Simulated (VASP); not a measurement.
# From one sheet to two: 1T-TiTe2 monolayer, part 2 of 2

What are the lattice, gap and band positions of 1T-TiTe2 monolayer, and what does a second sheet change?

VASP 6.6.1, plane waves and PAW; the level of theory is named at each step.

So far. Step 13 (A rigid stacking): Energy at zero smearing: -21.37255 eV. Step 14 (Relaxing the bilayer): The run ended after 11 ionic steps, 0.003 eV below its first step, once the forces on the free atoms met EDIFFG = -0.004.

## (15) Levels and bands of the bilayer

The same static run as for one sheet shows what the neighbour does to the levels.

Input file INCAR:

```
SYSTEM = TiTe2
PREC = Normal
ENCUT = 350
EDIFF = 1E-06
NELM = 120
ISMEAR = 0
SIGMA = 0.03
LREAL = .FALSE.
ALGO = Fast
GGA = MK
AGGAC = 0
LUSE_VDW = .TRUE.
PARAM1 = 0.1234
PARAM2 = 1
LASPH = .TRUE.
NBANDS = 22
LORBIT = 11
LWAVE = .FALSE.
LCHARG = .FALSE.
KPAR = 4
IDIPOL = 3
LDIPOL = .TRUE.
DIPOL = 0.5 0.5 0.5
LVHAR = .TRUE.
LVACPOTAV = .TRUE.
NEDOS = 1500
```

Input file POSCAR:

```
TiTe2
1.0
    3.7025627264      0.0000000000      0.0000000000
   -1.8512813632      3.2065133802      0.0000000000
    0.0000000000      0.0000000000     27.1058100024
Ti Te
2 4
Direct
    0.0000000000      0.0000000000      0.3778626307
    0.0000000000      0.0000000000      0.6221373693
    0.3333333300      0.6666666700      0.3128267326
    0.6666666700      0.3333333300      0.4419318212
    0.3333333300      0.6666666700      0.5580681788
    0.6666666700      0.3333333300      0.6871732674
```

Input file KPOINTS:

```
Automatic mesh
0
Gamma
9 9 1
0 0 0
```

Input file KPOINTS_OPT:

```
Line mode
14
Line-mode
Reciprocal
  0.00000000   0.00000000   0.00000000 GAMMA
  0.50000000   0.00000000   0.00000000 M

  0.50000000   0.00000000   0.00000000 M
  0.33333333   0.33333333   0.00000000 K

  0.33333333   0.33333333   0.00000000 K
  0.00000000   0.00000000   0.00000000 GAMMA
```

The projector-augmented-wave data sets are Ti and Te (PBE family, release 64).

Launch:

```
$ mpirun -np 4 vasp_std
```

Run time: 2.8 min. Hardware: 4 MPI ranks of AMD EPYC 7R43, shared host; peak memory 1.7 GiB.

This step gave:

```yaml
electronic_steps: 27
fermi_energy: 0.207 eV
vacuum_levels: 5.275, 5.275 eV
work_functions_of_the_upper_and_lower_face: 5.068, 5.068 eV
```

The electronic bands at the labelled points (eV, zero at the Fermi level; # counts the bands kept):

```csv
point,#9,#10,#11,#12,#13,#14,#15,#16
Γ,0.40,0.47,0.47,0.47,0.47,0.93,1.21,1.21
0.46 of the way,-1.30,-0.62,-0.39,-0.28,0.19,0.34,1.22,1.45
M,-1.66,-1.39,-0.67,-0.45,-0.20,-0.03,1.26,1.26
0.46 of the way,-1.91,-1.89,-1.71,-1.54,0.50,0.71,1.30,1.31
K,-2.09,-2.09,-1.82,-1.82,1.13,1.13,1.17,1.17
0.54 of the way,-1.40,-1.26,-0.96,-0.60,0.49,0.61,1.16,1.26
Γ,0.40,0.47,0.47,0.47,0.47,0.93,1.21,1.21
```

Of the projections kept (Ti, Te), the largest for each band there; the rest of the weight can lie on other orbitals:

```csv
point,#9,#10,#11,#12,#13,#14,#15,#16
Γ,Ti 0.93,Ti 0.98,Ti 0.98,Ti 0.98,Ti 0.98,Ti 0.80,Te 0.92,Te 0.92
M,Ti 0.60,Te 0.75,Te 0.80,Te 0.81,Ti 0.90,Ti 0.86,Ti 1.00,Ti 1.00
K,Te 0.59,Te 0.59,Te 0.56,Te 0.56,Ti 0.92,Ti 0.92,Ti 0.97,Ti 0.97
Γ,Ti 0.93,Ti 0.98,Ti 0.98,Ti 0.98,Ti 0.98,Ti 0.80,Te 0.92,Te 0.92
```

Zero at the Fermi level. The planar average of the electrostatic potential by height:

height (Å), planar average of the electrostatic potential (eV) and a bar from the least value:
```
        0        5.1 ##############################
        1        5.1 ##############################
        2        5.1 ##############################
        3        5.1 ##############################
        4        5.1 ##############################
        5        5.1 ##############################
        6        5.0 ##############################
        7        4.1 #############################
        8       -9.7 #########
        9      -10.0 #########
       10       -2.5 ###################
       11       -2.9 ###################
       12      -16.1 
       13        1.4 #########################
       14        2.2 ##########################
       15      -15.6 #
       16       -3.9 #################
       17       -2.7 ###################
       18       -7.9 ############
       19      -12.0 ######
       20        3.7 ############################
       21        5.0 ##############################
       22        5.1 ##############################
       23        5.1 ##############################
       24        5.1 ##############################
       25        5.1 ##############################
       26        5.1 ##############################
```

Density of states in the PAW spheres, an atom over height of the layer and energy from the Fermi level.

Ten even steps from '0' (0.00 states/eV) to '9' (2.01 states/eV), each cell a mean:
```
090090
030030
131131
111111
353353
373373
353353
342243
222222
111111
221122
222222
112211
000000
000000
000000
000000
000000
000000
000000
000000
000000
```
Columns: height of the layer (Å) from 8.5 to 18.6 (not evenly spaced); rows upwards: energy from the Fermi level (eV) from -7.9 to 0.5.

The map of layer states is cut here 0.5 eV above the Fermi level, so it leaves out the states above that.

The vacuum level lies 5.07 eV above the Fermi level at the upper face; both faces agree, as the slab has next to no dipole.

The program found no field-free point at its default tolerance, but its printed level agrees with the flat part of the planar average.

On this mesh the fine structure of the density of states is sampling noise, and high empty states may be cut by the number of bands.

## (16) Putting the energies together

This step: monolayer and bilayer, optB86b-vdW; plane waves and PAW (VASP 6.6.1).

This step runs nothing: it gathers the runs above.

Numbers from this step:

```yaml
polarisability_per_area_of_the_slab_or_monolayer: 0.4940 Å
gap_with_spin_orbit: 0 eV
binding_energy: -28.44 meV/Å²
interlayer_gap: 3.148 Å
bilayer_gap: 0 eV
bilayer_level_below_vacuum: 5.068 eV
lattice_a: 3.703 Å
lattice_b: 3.703 Å
thickness: 3.503 Å
monolayer_gap: 0 eV
```

VASP counts both for electrons: a positive EFIELD is a field along -c, and a positive dipole, in electrons times A, points along -c. Field, by row:

```csv
EFIELD (eV/Å),dipole along z of the monolayer (e Å),energy change of the monolayer (eV)
-0.1,-0.04072,-0.002039
0,0,0
0.1,0.04073,-0.002039
```

Rigid sheets, 3.1 Å apart. Stackings, by row:

```csv
stacking,energy above the lowest (meV/Å²)
"same orientation, shift 0.00 0.00",0
"turned by 180 degrees, shift 0.33 0.67",2.894
"same orientation, shift 0.67 0.33",5.611
"turned by 180 degrees, shift 0.00 0.00",34.43
"same orientation, shift 0.33 0.67",34.91
```

The polarisability is the slope of the dipole against the field, as a volume for each unit of area.

## (17) What came out

```json
{
 "lattice a": "3.70 Å",
 "monolayer gap": "0 eV",
 "gap with spin orbit": "0 eV",
 "binding energy": "-28.4 meV/Å²",
 "interlayer gap": "3.15 Å",
 "bilayer gap": "0 eV",
 "polarisability per area of the slab or monolayer": "0.494 Å"
}
```

The monolayer relaxes to a = 3.703 Å and has no gap. The work function is 5.01 eV at both faces. Of 5 rigid stackings the lowest has the upper sheet in the same orientation and shifted by (0.00, 0.00) in cell vectors, and the highest lies 34.9 meV/Å² above it. Relaxed, the sheets lie 3.15 Å apart and bind by 28.4 meV/Å². All runs are without spin polarisation. The bilayer keeps the monolayer's lattice, and only high-symmetry stackings were tried. Levels against the vacuum, binding and the bilayer's gap are without spin-orbit coupling. The smallest cell can't hold a superstructure such as a charge-density wave.

[Lines on the potential files, build, host, timing and source positions are cut from VASP's logs without a mark.]

[Logs are printed without paths, hosts, clocks, repeated set-up lines and the standing remarks that a program may print on its own settings, such as how far it seeks lower states.]

[Hosts, paths, dates, database ids (printed as entryN), source tags and the programs' standing remarks are cut or masked in the printed files.]

[Runs that stopped without an error message from VASP are left out.]

[In band tables of VASP the shares of atoms and orbitals are scaled to a sum of 1 inside the atoms' spheres.]
